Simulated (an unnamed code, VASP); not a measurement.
# Cross-check of C (C strained to the junction's net) between VASP and the unnamed code

Aim: how closely do two programs agree when they are given the same cell, functional and k mesh? Of the first pair: The structure shown is the start of the unnamed-code relaxation below; VASP solves that cell, so the two are compared at the walk's first step.

Program: the unnamed code. Level of theory: plane waves, with VASP 6.6.1 beside it; PBE. Results are calculated unless marked as measured.

## 1. Starting point

It takes space group R-3m (No. 166, trigonal). Conventional cell: a = 2.560 Å, b = 2.560 Å, c = 6.122 Å, α = 90.00°, β = 90.00°, γ = 120.00°. Nearest to C lie 4 C at 1.53 to 1.56 Å.

## 2. The unnamed code: relaxation, PBE

The unnamed code runs on its default PAW (the set named soft_2) files.

The two programs are compared at the cell with which this relaxation starts, whose forces are those of its first step.

The input, input.yaml:

```yaml
crystal:
  lattice:
    - [2.56, 0.0, 0.0]
    - [-1.28, 2.2170250337, 0.0]
    - [0.0, 0.0, 6.1223307321]
  atoms:
    - { symbol: C, position: [0.0, 0.0, 0.0] }
    - { symbol: C, position: [0.0, 0.0, 0.25] }
    - { symbol: C, position: [0.3333333333, 0.6666666667, 0.3333333333] }
    - { symbol: C, position: [0.3333333333, 0.6666666667, 0.5833333333] }
    - { symbol: C, position: [0.6666666667, 0.3333333333, 0.6666666667] }
    - { symbol: C, position: [0.6666666667, 0.3333333333, 0.9166666667] }
kpoints:
  mp_grid: { grid: [18, 18, 5] }
scf:
  occupations: { method: fermi_dirac, width: 0.1 }
  max_iter: 150
hamiltonian:
  xc: pbe
relax:
  f_tol: 0.01
  max_steps: 40
  cell: { fix: [a, b, angles] }
```

On the command line:

```bash
$ dft run input.yaml --threads 4 --pin off --max-ram 12288MiB --backend cpu --events-out ev --progress --plain --runs-dir out
```

Numbers of over 12 decimals in the logs are rounded to 6 here.

Output:

```text
Engine: dft, x86_64-unknown-linux-gnu
Pseudopotentials: kind: paw
Pseudopotential: C, paw, valence charge 4, recommended cutoff 420 eV (normal), C.paw
Functional definition: PBE
  parameter kappa = 0.804
  parameter beta = 0.066725
  exchange = pbe_x(kappa = kappa, mu = beta*pi^2/3)
  correlation = pbe_c(beta = beta)
Crystal: 6 atoms, lattice volume = 34.748 Å³
Basis set: ecut = 420 eV, 711 PW (Γ), exchange–correlation on 36×36×90 points (8 copies of the dense FFT grid, shifted against one another)
Bands: 18, of which v1, the nominal top of the filled ones, is band 12 counted from 1 (11 counted from 0)
Symmetry: 36 space group operations
Space group: R-3m (ITA 166), of the structure as read, at distance tolerance 3.3e-5 Å
k-points: 165 of 1620
Non-local potential: C, projectors of the file, l = 0: 2, l = 1: 2, l = 2: 1
PAW form: soft (Blöchl's): semilocal exchange-correlation on the pseudo side does not see the compensation charge
PAW one-centre angular grid: C, 110 points (default); XC on 64 Gauss nodes
Initial density: superposition of atomic densities (neutral atoms: chi_scale 0, normalization atom), corrected by the library's trained network
Initial wavefunctions: pseudopotential atomic-orbital guess
Functional: x = pbe(κ = 0.804, μ = 0.219515), c = pbe(β = 0.066725)
SCF iter   1: F=—  HF=-1504.789568 eV  |F-HF|=—  |Δ(HF+E_count)|=         —  Δρ=2.11e-3  dr2=6.46e-4  ethr=1.77e-3  ⟨swp⟩=5.3  Hψ=14715  notcnv=0
preconditioner: auto → none  [insulator: Δε(μ)=4.096 eV  Ē_g=16.862 eV  σ=0.100 eV  W_gap=1.00  n_scr=4 (ndim 8)  ℏωp=30.9 eV  f_vac=0.000  D(μ)=0.00/eV (n_scr^D=0)  ε∞_Penn≈4.3]
SCF iter   2: F=—  HF=-1504.789378 eV  |F-HF|=—  |Δ(HF+E_count)|=   1.89e-4  Δρ=9.61e-4  dr2=1.04e-4  ethr=2.69e-6  ⟨swp⟩=2.3  Hψ=5810  notcnv=0
SCF iter   3: F=—  HF=-1504.789509 eV  |F-HF|=—  |Δ(HF+E_count)|=   1.31e-4  Δρ=1.10e-4  dr2=7.45e-7  ethr=4.32e-7  ⟨swp⟩=2.2  Hψ=4469  notcnv=0
SCF iter   4: F=—  HF=-1504.789499 eV  |F-HF|=—  |Δ(HF+E_count)|=   9.90e-6  Δρ=8.16e-6  dr2=8.66e-9  ethr=3.11e-9  ⟨swp⟩=2.0  Hψ=4700  notcnv=0
iter 5 did not close the SCF: its close was put off for the readings that it lacked (scf_convergence_deferred on its scf_iter line)
SCF iter   5: F=-1504.789499 eV  HF=-1504.789499 eV  |F-HF|=5.62e-10  |Δ(HF+E_count)|=   1.12e-8  Δρ=1.60e-6  dr2=2.55e-10  ethr=3.61e-11  ⟨swp⟩=2.0  Hψ=4626  notcnv=0
SCF iter   6: F=-1504.789499 eV  HF=-1504.789499 eV  |F-HF|=2.23e-11  |Δ(HF+E_count)|=  5.91e-10  Δρ=3.16e-7  dr2=1.03e-11  ethr=1.06e-12  ⟨swp⟩=1.0  Hψ=8168  notcnv=0
SCF 1 converged in 6 iterations: F = -1504.789499 eV  dr2 = 1.03e-11
  greatest PAW one-centre occupation: 0.641 electrons in one spin orbital (limit 2), on the C atom at site 5 (counted from 0), in its partial waves of l = 0
relax step   1: F+E_penalty+E_count = -1504.78949937 eV  Δ(F+E_penalty+E_count) = +0.000e0 eV  max|allowed force component| = 8.382e-2 eV/Å  Δτ_max = 0.0000 Å  P = -6.721 GPa  Ω = 34.748 Å³  fix = [a, b, alpha, beta, gamma]  reactions: a -15.439, b -15.439 GPa  (6 SCF iters, dr2 threshold 1.00e-7 eV, accepted)
[...]
relax step   5: F+E_penalty+E_count = -1504.79999640 eV  Δ(F+E_penalty+E_count) = -2.153e-3 eV  max|allowed force component| = 7.809e-3 eV/Å  Δτ_max = 0.0000 Å  P = -10.465 GPa  Ω = 35.057 Å³  fix = [a, b, alpha, beta, gamma]  reactions: a -15.775, b -15.775 GPa  stress off target by 1.56e-1 GPa on what of the cell is left free  SCF on the basis re-selected at this cell (its energy is not comparable with the rows above)  (8 SCF iters)
[...]
relax step   6: F+E_penalty+E_count = -1504.79996935 eV  Δ(F+E_penalty+E_count) = +2.705e-5 eV  max|allowed force component| = 2.543e-5 eV/Å  Δτ_max = 0.0001 Å  P = -10.521 GPa  Ω = 35.062 Å³  energy of the carried Pulay correction = -3.223e-5 eV  fix = [a, b, alpha, beta, gamma]  reactions: a -15.783, b -15.783 GPa  (7 SCF iters, dr2 threshold 6.06e-8 eV, accepted)
[...]
relax step   7: F+E_penalty+E_count = -1504.80000367 eV  Δ(F+E_penalty+E_count) = -3.432e-5 eV  max|allowed force component| = 3.804e-6 eV/Å  Δτ_max = 0.0000 Å  P = -10.520 GPa  Ω = 35.062 Å³  fix = [a, b, alpha, beta, gamma]  reactions: a -15.783, b -15.783 GPa  stress off target by 4.84e-3 GPa on what of the cell is left free  SCF on the basis re-selected at this cell (its energy is not comparable with the rows above)  (7 SCF iters)
basis re-selected at this cell: Δ(F+E_penalty+E_count) = -3.432e-5 eV, ΔP = +0.001 GPa vs the last step (what re-selecting the basis moved, of the pressure what is left beyond the Pulay correction that the steps carried, after the strain that the cell walked since its last selection, with what the two solves' SCF thresholds leave and, on support functions, any second-order correction that the steps lacked; it is no m [...]
SCF converged after 7 iterations
Free energy (F): -1504.800004 eV
Harris-Foulkes:  -1504.800004 eV  (|F-HF|=4.55e-13)
Internal energy: -1504.800004 eV  (E = F + TS)
E sigma→0 (E₀):  -1504.800004 eV
Fermi energy:    14.802081 eV
--- Per-component energies (eV) ---
  E_band       = 95.707239
  E_kinetic    = 547.536004
  E_local      = -373.843700  (includes V_loc(G=0)·N_el)
  E_nonlocal   = 158.917133
  E_hartree    = 81.602817
  E_xc         = -290.705385
  E_vxc        = -360.782282  (∫ρ·V_xc dr)
  E_paw        = -594.801672  (= ΣΔE_a)
  E_vpaw       = -39.325607  (= ΣTr[D̂ρ^β])
  E_aug_tail   = 0.000056  (compensation charges beyond the density's cutoff)
  E_ewald      = -1033.505258
  E_smearing   = -0.000000  (= −TS)
  E_closure    = -0.000000  (closes the sum)
  Σ components = -1504.800004   (vs F -1504.800004, Δ=0.00e0)
--- Forces (eV/Å), atoms counted from 1 ---
  atom   1  C      0.00000000     0.00000000    -0.00000380
  atom   2  C      0.00000000    -0.00000000     0.00000380
  atom   3  C     -0.00000000     0.00000000    -0.00000380
  atom   4  C     -0.00000000    -0.00000000     0.00000380
  atom   5  C     -0.00000000     0.00000000    -0.00000380
  atom   6  C     -0.00000000    -0.00000000     0.00000380
  max |Σ_I F_I| component: 1.23e-16 eV/Å
--- Stress (GPa, compression-positive) ---
      -15.783098      -0.000000       0.000000
        0.000000     -15.783098      -0.000000
       -0.000000      -0.000000       0.004836
  P = ⅓ Tr σ = -10.5205 GPa (-105.205 kbar)
--- Relaxed structure (5 steps of the walk, 5 accepted, 2 SCFs on fresh bases) ---
  F+E_penalty+E_count = -1504.80000367 eV   max|allowed force component| = 3.804e-6 eV/Å   (the final SCF, on the basis selected at the relaxed cell)
  cell:  # Å, volume = 35.0617 Å³
    - [2.560000, 0, 0]
    - [-1.280000, 2.217025, 0]
    - [0, 0, 6.177640]
  atoms:
    - { symbol: C, position: [0, 0, -8.02465578511344e-5] }
    - { symbol: C, position: [0, 0, 0.250080] }
    - { symbol: C, position: [0.333333, 0.666667, 0.333253] }
    - { symbol: C, position: [0.333333, 0.666667, 0.583414] }
    - { symbol: C, position: [0.666667, 0.333333, 0.666586] }
    - { symbol: C, position: [0.666667, 0.333333, 0.916747] }
```

Run time: 12 s. Hardware: 4 threads of AMD EPYC 7R13 (Zen 3), shared host; peak memory 0.46 GiB.

Reading the cycles: dr2 is the Hartree energy of the density residual (eV), the measure of convergence; HF is the Harris–Foulkes estimate of the energy, which meets the free energy F at convergence.

## 3. VASP: single point, PBE, start cell, pair 1

The same cell, functional, mesh and smearing now go to VASP, with its own data sets.

Lines of VASP's logs that name or quote its potential files are left out.

The input, INCAR:

```
SYSTEM = C
PREC = Accurate
ENCUT = 520
EDIFF = 1E-06
NELM = 120
ISMEAR = -1
SIGMA = 0.1
LREAL = .FALSE.
ALGO = Normal
GGA = PE
NBANDS = 18
LORBIT = 11
LWAVE = .FALSE.
LCHARG = .FALSE.
ISIF = 2
LASPH = .TRUE.
GGA_COMPAT = .FALSE.
EFERMI = MIDGAP
KPAR = 2
```

The input, POSCAR:

```
C
1.0
    2.5600000000      0.0000000000      0.0000000000
   -1.2800000000      2.2170250000      0.0000000000
    0.0000000000      0.0000000000      6.1223310000
C
6
Direct
    0.0000000000      0.0000000000      0.0000000000
    0.0000000000      0.0000000000      0.2500000408
    0.3333334085      0.6666668170      0.3333333333
    0.3333334085      0.6666668170      0.5833333742
    0.6666665915      0.3333331830      0.6666666667
    0.6666665915      0.3333331830      0.9166667075
```

The input, KPOINTS:

```
Automatic mesh
0
Gamma
18 18 5
0 0 0
```

The projector-augmented-wave data sets are C (PBE family, release 64).

On the command line:

```bash
$ mpirun -np 2 vasp_std
```

Output:

```text
[banner, memory and clock lines left out]
running    2 mpi-ranks, on    1 nodes
 distrk:  each k-point on    1 cores,    2 groups
 distr:  one band on    1 cores,    1 groups

 POSCAR found type information on POSCAR C
 POSCAR found :  1 types and       6 ions
 LDA part: xc-table for (Slater+PW92), standard interpolation
 POSCAR, INCAR and KPOINTS ok, starting setup
 FFT: planning ... GRIDC
 FFT: planning ... GRID_SOFT
 FFT: planning ... GRID
 WAVECAR not read
 entering main loop
       N       E                     dE             d eps       ncg     rms          rms(c)
DAV:   1     0.519413500183E+02    0.51941E+02   -0.13439E+04  5940   0.131E+03
DAV:   2    -0.530284363248E+02   -0.10497E+03   -0.10171E+03  7506   0.229E+02
DAV:   3    -0.562826266132E+02   -0.32542E+01   -0.32422E+01  8320   0.400E+01
DAV:   4    -0.563065424378E+02   -0.23916E-01   -0.23886E-01  8426   0.339E+00
DAV:   5    -0.563068295286E+02   -0.28709E-03   -0.28694E-03  8276   0.338E-01    0.938E+00
DAV:   6    -0.549526790384E+02    0.13542E+01   -0.93255E-01  6838   0.626E+00    0.561E+00
DAV:   7    -0.544987996898E+02    0.45388E+00   -0.11194E+00  7178   0.705E+00    0.120E+00
DAV:   8    -0.545021363784E+02   -0.33367E-02   -0.22427E-02  8050   0.103E+00    0.667E-02
DAV:   9    -0.545022463497E+02   -0.10997E-03   -0.30350E-04  8182   0.132E-01    0.290E-02
DAV:  10    -0.545023034247E+02   -0.57075E-04   -0.52388E-05  7538   0.637E-02    0.666E-03
DAV:  11    -0.545023033425E+02    0.82233E-07   -0.54487E-07  7182   0.636E-03
   1 F= -.54502303E+02 E0= -.54502303E+02  d E =-.109063E-09
```

Hardware: 2 MPI ranks of Intel Xeon Platinum 8375C at 2.90GHz (Ice Lake), shared host.

(Continued in part 2 of 2.)

[Lines on the potential files, build, host, timing and source positions are cut from VASP's logs without a mark.]

[Logs are printed without paths, hosts, clocks, repeated set-up lines and the standing remarks that a program may print on its own settings, such as how far it seeks lower states.]

[Hosts, paths, dates, database ids (printed as entryN), source tags and the programs' standing remarks are cut or masked in the printed files.]

[VASP runs that did not converge can be left out without a line of their own.]
